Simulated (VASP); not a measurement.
Calculation: PBEsol GGA, VASP's PBE PAW potentials (set 64) (plane waves; VASP).

A VASP calculation is set up with these files.

KPOINTS:
```
kpoints
0
G
  13 13 13
```

**POSCAR**
```
Ti2Pd
1
   -1.5385367689     1.5385367689     4.9078025931
    1.5385367689    -1.5385367689     4.9078025931
    1.5385367689     1.5385367689    -4.9078025931
Ti Pd
2 1
Direct
  0.6641590326   0.6641590326   0.0000000000
  0.3358409674   0.3358409674   0.0000000000
  0.0000000000   0.0000000000   0.0000000000
```

INCAR:
```
SYSTEM = Ti2Pd
PREC = Accurate; ENCUT = 400; LREAL = .False.
LASPH = .True.
EDIFF = 1E-6; NELM = 100; ALGO = Normal
LMAXMIX = 4
ISMEAR = 1; SIGMA = 0.1
GGA = PS
IBRION = 2; NSW = 60; ISIF = 3
EDIFFG = -0.02
LWAVE = .False.; LCHARG = .False.
```

POTCAR, in this order: Ti_sv Pd (PBE.64 set). Program: vasp_std.

What VASP printed:

File OSZICAR:
```
       N       E                     dE             d eps       ncg     rms          rms(c)
DAV:   1     0.340028125939E+03    0.34003E+03   -0.15050E+04  8408   0.164E+03
DAV:   2     0.131527070389E+02   -0.32688E+03   -0.31923E+03  8530   0.482E+02
DAV:   3    -0.248656230012E+02   -0.38018E+02   -0.37164E+02 15639   0.139E+02
DAV:   4    -0.269748706090E+02   -0.21092E+01   -0.21007E+01 10059   0.314E+01
DAV:   5    -0.270927656044E+02   -0.11789E+00   -0.11787E+00 12722   0.624E+00    0.154E+01
DAV:   6    -0.241063786057E+02    0.29864E+01   -0.10124E+01  9841   0.337E+01    0.395E+00
DAV:   7    -0.240167602891E+02    0.89618E-01   -0.12073E+00 12459   0.824E+00    0.219E+00
DAV:   8    -0.240221295440E+02   -0.53693E-02   -0.15577E-01 10159   0.464E+00    0.704E-01
DAV:   9    -0.240215056653E+02    0.62388E-03   -0.42342E-02 10185   0.188E+00    0.333E-01
DAV:  10    -0.240190601540E+02    0.24455E-02   -0.13032E-02 10390   0.131E+00    0.114E-01
DAV:  11    -0.240192324711E+02   -0.17232E-03   -0.98719E-04 12457   0.251E-01    0.498E-02
DAV:  12    -0.240192315408E+02    0.93032E-06   -0.12833E-04 10580   0.100E-01    0.120E-02
DAV:  13    -0.240192273998E+02    0.41409E-05   -0.73674E-06 10172   0.343E-02    0.462E-03
DAV:  14    -0.240192266980E+02    0.70186E-06   -0.55446E-07  6141   0.861E-03
   1 F= -.24019227E+02 E0= -.24019443E+02  d E =-.240192E+02
       N       E                     dE             d eps       ncg     rms          rms(c)
DAV:   1    -0.240217335104E+02   -0.25061E-02   -0.94284E-02  9103   0.393E+00    0.376E-01
DAV:   2    -0.240199786348E+02    0.17549E-02   -0.11837E-02  8816   0.118E+00    0.201E-01
DAV:   3    -0.240196075378E+02    0.37110E-03   -0.37331E-03 12304   0.610E-01    0.111E-01
DAV:   4    -0.240194017162E+02    0.20582E-03   -0.11412E-03 12203   0.269E-01    0.423E-02
DAV:   5    -0.240194207213E+02   -0.19005E-04   -0.11113E-04 11079   0.963E-02    0.181E-02
DAV:   6    -0.240194344975E+02   -0.13776E-04   -0.59849E-05 13016   0.475E-02    0.154E-02
DAV:   7    -0.240194369964E+02   -0.24989E-05   -0.75064E-06 10168   0.252E-02    0.444E-03
DAV:   8    -0.240194373284E+02   -0.33207E-06   -0.40136E-07  5351   0.620E-03
   2 F= -.24019437E+02 E0= -.24019653E+02  d E =-.210630E-03
       N       E                     dE             d eps       ncg     rms          rms(c)
DAV:   1    -0.240196902830E+02   -0.25329E-03   -0.10228E-02  9066   0.130E+00    0.123E-01
DAV:   2    -0.240194998855E+02    0.19040E-03   -0.12824E-03  8820   0.388E-01    0.660E-02
DAV:   3    -0.240194606231E+02    0.39262E-04   -0.40314E-04 12275   0.201E-01    0.365E-02
DAV:   4    -0.240194389403E+02    0.21683E-04   -0.12323E-04 12285   0.881E-02    0.140E-02
DAV:   5    -0.240194416732E+02   -0.27329E-05   -0.11655E-05  9802   0.315E-02    0.602E-03
DAV:   6    -0.240194435791E+02   -0.19059E-05   -0.68883E-06 11385   0.165E-02    0.503E-03
DAV:   7    -0.240194440318E+02   -0.45266E-06   -0.73658E-07  5216   0.852E-03
   3 F= -.24019444E+02 E0= -.24019659E+02  d E =-.217334E-03
       N       E                     dE             d eps       ncg     rms          rms(c)
DAV:   1    -0.240200258856E+02   -0.58231E-03   -0.34839E-02  8522   0.235E+00    0.175E-01
DAV:   2    -0.240197251003E+02    0.30079E-03   -0.27699E-03  8686   0.562E-01    0.963E-02
DAV:   3    -0.240195949786E+02    0.13012E-03   -0.66574E-04 13216   0.258E-01    0.427E-02
DAV:   4    -0.240195741296E+02    0.20849E-04   -0.20091E-04 10744   0.128E-01    0.224E-02
DAV:   5    -0.240195729744E+02    0.11552E-05   -0.26828E-05  9752   0.516E-02    0.929E-03
DAV:   6    -0.240195728582E+02    0.11620E-06   -0.66059E-06 10004   0.223E-02
   4 F= -.24019573E+02 E0= -.24019787E+02  d E =-.128826E-03
       N       E                     dE             d eps       ncg     rms          rms(c)
DAV:   1    -0.240200616289E+02   -0.48865E-03   -0.35724E-02  8537   0.238E+00    0.176E-01
DAV:   2    -0.240197599852E+02    0.30164E-03   -0.28199E-03  8704   0.566E-01    0.969E-02
DAV:   3    -0.240196289060E+02    0.13108E-03   -0.68442E-04 13224   0.263E-01    0.439E-02
DAV:   4    -0.240196065456E+02    0.22360E-04   -0.20797E-04 10756   0.130E-01    0.228E-02
DAV:   5    -0.240196055588E+02    0.98678E-06   -0.27305E-05  9778   0.524E-02    0.951E-03
DAV:   6    -0.240196054685E+02    0.90332E-07   -0.66862E-06 10171   0.226E-02
   5 F= -.24019605E+02 E0= -.24019817E+02  d E =-.161437E-03
```

### OUTCAR
```
------------------------ aborting loop because EDIFF is reached ----------------------------------------
  FORCE on cell =-STRESS in cart. coord.  units (eV):
  Direction    XX          YY          ZZ          XY          YZ          ZX
  --------------------------------------------------------------------------------------
  Total        0.0204516      0.0204516      0.0370169      0.0000000     -0.0000000      0.0000000
  in kB        0.7061388      0.7061388      1.2780938      0.0000000     -0.0000000      0.0000000
  external PRESSURE =       0.8967905 kB  Pullay stress =       0.0000000 kB
  volume of cell :       46.40
      direct lattice vectors                 reciprocal lattice vectors
    -1.541600738  1.541600738  4.881396720     0.000000000  0.324338195  0.102429700
     1.541600738 -1.541600738  4.881396720     0.324338195  0.000000000  0.102429700
     1.541600738  1.541600738 -4.881396720     0.324338195  0.324338195  0.000000000
  FREE ENERGIE OF THE ION-ELECTRON SYSTEM (eV)
  ---------------------------------------------------
  free  energy   TOTEN  =       -24.0196054685 eV

  energy  without entropy=      -24.0202390875  energy(sigma->0) =      -24.01981667

 reached required accuracy - stopping structural energy minimisation
```
(Selected blocks of OUTCAR.)

### CONTCAR
```
Ti2Pd
   1.00000000000000
    -1.5416007378463026    1.5416007378463026    4.8813967204115496
     1.5416007378463026   -1.5416007378463026    4.8813967204115496
     1.5416007378463026    1.5416007378463026   -4.8813967204115496
  Ti              Pd
     2     1
Direct
     0.6642779120527592    0.6642779120527592    0.0000000000000000
     0.3357220879472408    0.3357220879472408    0.0000000000000000
     0.0000000000000000    0.0000000000000000    0.0000000000000000
```

OUTCAR:
```
 val. band max:        9.7241583436   @ k =  -0.4615   0.2308  -0.0000

 cond. band min:       9.7495342115   @ k =  -0.3077  -0.4615   0.1538


 Fermi energy:         9.7309227157

 k-point     1 :       0.0000    0.0000    0.0000
  band No.  band energies     occupation
      1     -46.9527      2.00000
      2     -46.7901      2.00000
      3     -23.4831      2.00000
      4     -23.2475      2.00000
      5     -23.2475      2.00000
      6     -23.0640      2.00000
      7     -22.9806      2.00000
      8     -22.9806      2.00000
      9       2.6138      2.00000
     10       4.7516      2.00000
     11       4.8971      2.00000
     12       6.4705      2.00000
     13       6.4705      2.00000
     14       6.8368      2.00000
     15       7.1306      2.00000
     16       8.0915      2.00000
     17      10.6658     -0.00000
     18      10.9170     -0.00000
     19      10.9170     -0.00000
     20      11.0851     -0.00000
     21      11.6190     -0.00000

 k-point     2 :       0.0769    0.0000   -0.0000
  band No.  band energies     occupation
      1     -46.9488      2.00000
      2     -46.7908      2.00000
      3     -23.4810      2.00000
      4     -23.2691      2.00000
      5     -23.2425      2.00000
      6     -23.0553      2.00000
      7     -22.9919      2.00000
      8     -22.9835      2.00000
      9       2.7406      2.00000
     10       4.7871      2.00000
     11       4.9553      2.00000
     12       6.3121      2.00000
     13       6.4659      2.00000
     14       6.7822      2.00000
     15       7.2726      2.00000
     16       8.1805      2.00000
     17      10.4814     -0.00000
     18      10.8211     -0.00000
     19      10.8581     -0.00000
     20      11.0718     -0.00000
     21      11.1965     -0.00000

 k-point     3 :       0.1538    0.0000   -0.0000
  band No.  band energies     occupation
      1     -46.9389      2.00000
      2     -46.7946      2.00000
      3     -23.4769      2.00000
...
```

The structure comes from a computed database's Ti2Pd entry (I4/mmm); how it stands against other phases isn't given here. This run relaxes it. Symmetry was kept, so distortions that lower it aren't found. The start is the result of an earlier pass.
